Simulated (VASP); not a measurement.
Method: PBE GGA, VASP's PBE PAW potentials (set 64) (plane waves; VASP 6.6.1).

A VASP calculation is set up with these files.

### INCAR
```
NELMIN = 4
ISIF = 2   ! forces and stress, cell fixed
IBRION = 2
DIPOL = 0.5 0.5 0.5
EDIFF = 1E-5
SYSTEM = TiN(100) slab
LREAL = F
GGA = PE   ! PBE
LMAXMIX = 4
ENCUT = 450   ! plane-wave cut-off (eV)
NSW = 50   ! most ionic steps
IDIPOL = 3
LCHARG = F
NELM = 100   ! most electronic steps
EDIFFG = -0.03   ! ionic stop
SIGMA = 0.1   ! width (eV)
LDIPOL = T
LASPH = T   ! aspherical one-centre terms
PREC = Normal
LWAVE = T
ALGO = Normal
ISMEAR = 1
```

### POSCAR
```
TiN(100) slab
1
    3.0045972749     0.0000000000     0.0000000000
    0.0000000000     3.0045972749    -0.0000000000
   -0.0000000000    -0.0000000000    27.7797670952
Ti N
6 6
Direct
  0.0000000000   0.5000000000   0.3088020000
  0.5000000000   0.0000000000   0.3852810000
  0.0000000000   0.5000000000   0.4617600000
  0.5000000000   0.0000000000   0.5382400000
  0.0000000000   0.5000000000   0.6147190000
  0.5000000000   0.0000000000   0.6911980000
  0.0000000000   0.5000000000   0.3852810000
  0.5000000000   0.0000000000   0.3088020000
  0.0000000000   0.5000000000   0.5382400000
  0.5000000000   0.0000000000   0.4617600000
  0.0000000000   0.5000000000   0.6911980000
  0.5000000000   0.0000000000   0.6147190000
```

File KPOINTS:
```
K-points
0
Gamma
9 9 1
```

POTCAR, in this order: Ti_sv N (PBE.64 set). Program: vasp_std.

What VASP printed:

### OSZICAR
```
...
   2 F= -.11644915E+03 E0= -.11645011E+03  d E =-.402160E+00
       N       E                     dE             d eps       ncg     rms          rms(c)
DAV:   1    -0.116446644031E+03    0.24995E-02   -0.25168E-01  2113   0.492E+00    0.149E-01
DAV:   2    -0.116450604922E+03   -0.39609E-02   -0.45301E-02  2348   0.108E+00    0.203E-01
DAV:   3    -0.116450300152E+03    0.30477E-03   -0.11982E-02  2730   0.850E-01    0.113E-01
DAV:   4    -0.116450154661E+03    0.14549E-03   -0.23568E-03  2602   0.354E-01    0.629E-02
DAV:   5    -0.116450173670E+03   -0.19009E-04   -0.86513E-04  2588   0.239E-01    0.584E-02
DAV:   6    -0.116450128651E+03    0.45020E-04   -0.45099E-04  2527   0.180E-01    0.134E-02
DAV:   7    -0.116450130356E+03   -0.17052E-05   -0.36774E-05  1799   0.451E-02
   3 F= -.11645013E+03 E0= -.11645117E+03  d E =-.403138E+00
       N       E                     dE             d eps       ncg     rms          rms(c)
DAV:   1    -0.116377762850E+03    0.72366E-01   -0.61819E+00  2083   0.261E+01    0.623E-01
DAV:   2    -0.116470724937E+03   -0.92962E-01   -0.10380E+00  1965   0.517E+00    0.449E-01
DAV:   3    -0.116473429352E+03   -0.27044E-02   -0.83400E-02  2900   0.207E+00    0.370E-01
DAV:   4    -0.116472104704E+03    0.13246E-02   -0.25121E-02  2602   0.123E+00    0.230E-01
DAV:   5    -0.116471715135E+03    0.38957E-03   -0.10540E-02  2575   0.806E-01    0.207E-01
DAV:   6    -0.116471111718E+03    0.60342E-03   -0.62520E-03  2559   0.670E-01    0.647E-02
DAV:   7    -0.116471152885E+03   -0.41167E-04   -0.11107E-03  2580   0.240E-01    0.306E-02
DAV:   8    -0.116471153451E+03   -0.56605E-06   -0.20417E-04  2546   0.106E-01    0.129E-02
DAV:   9    -0.116471154941E+03   -0.14905E-05   -0.30804E-05  1684   0.485E-02
   4 F= -.11647115E+03 E0= -.11647240E+03  d E =-.210246E-01
       N       E                     dE             d eps       ncg     rms          rms(c)
DAV:   1    -0.116454539858E+03    0.16614E-01   -0.12528E+00  2083   0.118E+01    0.279E-01
DAV:   2    -0.116473481031E+03   -0.18941E-01   -0.21089E-01  1980   0.229E+00    0.189E-01
DAV:   3    -0.116473894877E+03   -0.41385E-03   -0.12739E-02  2788   0.771E-01    0.125E-01
DAV:   4    -0.116473854037E+03    0.40840E-04   -0.29427E-03  2668   0.433E-01    0.109E-01
DAV:   5    -0.116473809654E+03    0.44382E-04   -0.30624E-03  2564   0.428E-01    0.101E-01
DAV:   6    -0.116473645149E+03    0.16451E-03   -0.17499E-03  2604   0.344E-01    0.314E-02
DAV:   7    -0.116473652559E+03   -0.74100E-05   -0.25290E-04  2437   0.117E-01    0.139E-02
DAV:   8    -0.116473653114E+03   -0.55509E-06   -0.46322E-05  1879   0.485E-02
   5 F= -.11647365E+03 E0= -.11647491E+03  d E =-.235228E-01
       N       E                     dE             d eps       ncg     rms          rms(c)
DAV:   1    -0.116473571367E+03    0.81192E-04   -0.54108E-03  2108   0.779E-01    0.184E-02
DAV:   2    -0.116473657652E+03   -0.86284E-04   -0.94046E-04  2048   0.153E-01    0.136E-02
DAV:   3    -0.116473660504E+03   -0.28525E-05   -0.60950E-05  2260   0.586E-02    0.966E-03
DAV:   4    -0.116473660070E+03    0.43457E-06   -0.25001E-05  1455   0.414E-02
   6 F= -.11647366E+03 E0= -.11647492E+03  d E =-.235297E-01
       N       E                     dE             d eps       ncg     rms          rms(c)
DAV:   1    -0.116473868655E+03   -0.20815E-03   -0.26272E-01  1922   0.287E+00    0.751E-02
DAV:   2    -0.116474728137E+03   -0.85948E-03   -0.94910E-03  2260   0.514E-01    0.969E-02
DAV:   3    -0.116474698597E+03    0.29540E-04   -0.18631E-03  2772   0.341E-01    0.557E-02
DAV:   4    -0.116474665125E+03    0.33472E-04   -0.67071E-04  2724   0.191E-01    0.458E-02
DAV:   5    -0.116474648613E+03    0.16512E-04   -0.38620E-04  2380   0.151E-01    0.331E-02
DAV:   6    -0.116474634908E+03    0.13706E-04   -0.16966E-04  2439   0.107E-01    0.925E-03
DAV:   7    -0.116474635313E+03   -0.40567E-06   -0.11410E-05  1336   0.284E-02
   7 F= -.11647464E+03 E0= -.11647593E+03  d E =-.975244E-03
       N       E                     dE             d eps       ncg     rms          rms(c)
DAV:   1    -0.116473627471E+03    0.10074E-02   -0.52495E-01  1912   0.406E+00    0.105E-01
DAV:   2    -0.116475347679E+03   -0.17202E-02   -0.18993E-02  2260   0.729E-01    0.137E-01
DAV:   3    -0.116475285536E+03    0.62143E-04   -0.37037E-03  2756   0.481E-01    0.785E-02
DAV:   4    -0.116475221002E+03    0.64534E-04   -0.13347E-03  2799   0.271E-01    0.646E-02
DAV:   5    -0.116475183779E+03    0.37223E-04   -0.73936E-04  2468   0.209E-01    0.474E-02
DAV:   6    -0.116475153682E+03    0.30096E-04   -0.33778E-04  2535   0.151E-01    0.128E-02
DAV:   7    -0.116475154226E+03   -0.54319E-06   -0.23498E-05  1438   0.398E-02
   8 F= -.11647515E+03 E0= -.11647651E+03  d E =-.149416E-02
       N       E                     dE             d eps       ncg     rms          rms(c)
DAV:   1    -0.116474102398E+03    0.10513E-02   -0.12270E-01  2058   0.364E+00    0.878E-02
DAV:   2    -0.116475716844E+03   -0.16144E-02   -0.17965E-02  1872   0.675E-01    0.566E-02
DAV:   3    -0.116475801232E+03   -0.84388E-04   -0.15026E-03  2900   0.288E-01    0.565E-02
DAV:   4    -0.116475757311E+03    0.43921E-04   -0.70503E-04  2619   0.207E-01    0.325E-02
DAV:   5    -0.116475746657E+03    0.10654E-04   -0.17086E-04  2277   0.109E-01    0.135E-02
DAV:   6    -0.116475748171E+03   -0.15145E-05   -0.64902E-05  1916   0.672E-02
   9 F= -.11647575E+03 E0= -.11647714E+03  d E =-.593946E-03
       N       E                     dE             d eps       ncg     rms          rms(c)
DAV:   1    -0.116461897546E+03    0.13849E-01   -0.11029E+00  2058   0.109E+01    0.265E-01
DAV:   2    -0.116476284759E+03   -0.14387E-01   -0.16079E-01  1862   0.202E+00    0.166E-01
DAV:   3    -0.116476937840E+03   -0.65308E-03   -0.11545E-02  2908   0.772E-01    0.149E-01
DAV:   4    -0.116476725320E+03    0.21252E-03   -0.56871E-03  2674   0.586E-01    0.106E-01
DAV:   5    -0.116476589874E+03    0.13545E-03   -0.18338E-03  2453   0.349E-01    0.421E-02
DAV:   6    -0.116476602490E+03   -0.12617E-04   -0.66338E-04  2580   0.208E-01    0.354E-02
DAV:   7    -0.116476588242E+03    0.14248E-04   -0.16606E-04  2493   0.111E-01    0.112E-02
DAV:   8    -0.116476586499E+03    0.17433E-05   -0.18532E-05  1389   0.399E-02
  10 F= -.11647659E+03 E0= -.11647807E+03  d E =-.143227E-02
       N       E                     dE             d eps       ncg     rms          rms(c)
DAV:   1    -0.116474736538E+03    0.18517E-02   -0.14728E-01  2073   0.412E+00    0.116E-01
DAV:   2    -0.116477596377E+03   -0.28598E-02   -0.32694E-02  2300   0.112E+00    0.206E-01
DAV:   3    -0.116477123531E+03    0.47285E-03   -0.10818E-02  2815   0.826E-01    0.652E-02
DAV:   4    -0.116477060691E+03    0.62839E-04   -0.13168E-03  2684   0.270E-01    0.371E-02
DAV:   5    -0.116477054817E+03    0.58748E-05   -0.19176E-04  2229   0.131E-01    0.136E-02
DAV:   6    -0.116477056139E+03   -0.13224E-05   -0.27119E-05  1601   0.437E-02
  11 F= -.11647706E+03 E0= -.11647853E+03  d E =-.469640E-03
       N       E                     dE             d eps       ncg     rms          rms(c)
DAV:   1    -0.116467732103E+03    0.93227E-02   -0.62109E-01  2086   0.845E+00    0.239E-01
DAV:   2    -0.116479560404E+03   -0.11828E-01   -0.13569E-01  2268   0.226E+00    0.412E-01
DAV:   3    -0.116477720270E+03    0.18401E-02   -0.44776E-02  2799   0.163E+00    0.136E-01
DAV:   4    -0.116477448721E+03    0.27155E-03   -0.57655E-03  2718   0.560E-01    0.762E-02
DAV:   5    -0.116477426747E+03    0.21973E-04   -0.84657E-04  2447   0.271E-01    0.287E-02
DAV:   6    -0.116477433403E+03   -0.66552E-05   -0.15538E-04  2339   0.100E-01    0.215E-02
DAV:   7    -0.116477430969E+03    0.24340E-05   -0.77360E-05  2060   0.736E-02
  12 F= -.11647743E+03 E0= -.11647890E+03  d E =-.844470E-03
```

### OUTCAR
```
------------------------ aborting loop because EDIFF is reached ----------------------------------------
  FORCE on cell =-STRESS in cart. coord.  units (eV):
  Direction    XX          YY          ZZ          XY          YZ          ZX
  --------------------------------------------------------------------------------------
  Total       -4.9377694     -4.9377694     -1.0244154      0.0000000      0.0000000      0.0000000
  in kB      -31.5457058    -31.5457058     -6.5446367      0.0000000      0.0000000      0.0000000
  external PRESSURE =     -23.2120161 kB  Pullay stress =       0.0000000 kB
  volume of cell :      250.78
      direct lattice vectors                 reciprocal lattice vectors
     3.004597275  0.000000000  0.000000000     0.332823307  0.000000000  0.000000000
     0.000000000  3.004597275  0.000000000     0.000000000  0.332823307  0.000000000
     0.000000000  0.000000000 27.779767095     0.000000000  0.000000000  0.035997422
 POSITION                                       TOTAL-FORCE (eV/Angst)
 -----------------------------------------------------------------------------------
      0.00000      1.50230      8.71295        -0.000000     -0.000000      0.003253
      1.50230      0.00000     10.73383        -0.000000      0.000000     -0.012188
      0.00000      1.50230     12.79983         0.000000      0.000000      0.015000
      1.50230      0.00000     14.97994        -0.000000     -0.000000     -0.015000
      3.00460      1.50230     17.04594        -0.000000     -0.000000      0.012188
      1.50230      0.00000     19.06681         0.000000      0.000000     -0.003253
      3.00460      1.50230     10.69438        -0.000000     -0.000000      0.015069
      1.50230      0.00000      8.52785         0.000000      0.000000     -0.003614
      0.00000      1.50230     14.92905        -0.000000      0.000000     -0.023303
      1.50230      3.00460     12.85072         0.000000      0.000000      0.023303
      3.00460      1.50230     19.25192        -0.000000     -0.000000      0.003614
      1.50230      0.00000     17.08538         0.000000      0.000000     -0.015069
 -----------------------------------------------------------------------------------
    total drift:                                0.000000      0.000000      0.000000
  FREE ENERGIE OF THE ION-ELECTRON SYSTEM (eV)
  ---------------------------------------------------
  free  energy   TOTEN  =      -116.4774309686 eV

  energy  without entropy=     -116.4818413899  energy(sigma->0) =     -116.47890111

 reached required accuracy - stopping structural energy minimisation
```
(Selected blocks of OUTCAR.)

CONTCAR:
```
TiN(100) slab
   1.00000000000000
     3.0045972749000001    0.0000000000000000    0.0000000000000000
     0.0000000000000000    3.0045972749000001    0.0000000000000000
     0.0000000000000000    0.0000000000000000   27.7797670952000004
  Ti              N
     6     6
Direct
     0.0000000000000000    0.5000000000000000    0.3136439111095391
     0.5000000000000000    0.0000000000000000    0.3863900967619510
     0.0000000000000000    0.5000000000000000    0.4607607261479771
     0.5000000000000000    0.0000000000000000    0.5392392738520227
     1.0000000000000000    0.5000000000000000    0.6136099032380490
     0.5000000000000000    0.0000000000000000    0.6863560888904607
     1.0000000000000000    0.5000000000000000    0.3849701957211419
     0.5000000000000000    0.0000000000000000    0.3069806469693093
     0.0000000000000000    0.5000000000000000    0.5374072928805999
     0.5000000000000000    1.0000000000000000    0.4625927071194002
     1.0000000000000000    0.5000000000000000    0.6930193530306907
     0.5000000000000000    0.0000000000000000    0.6150298042788579
```

At this cut-off the stress carries a Pulay error, which pulls relaxed volumes low.

The cell is a thin slab with vacuum, built from TiN (rock salt): (100) face.
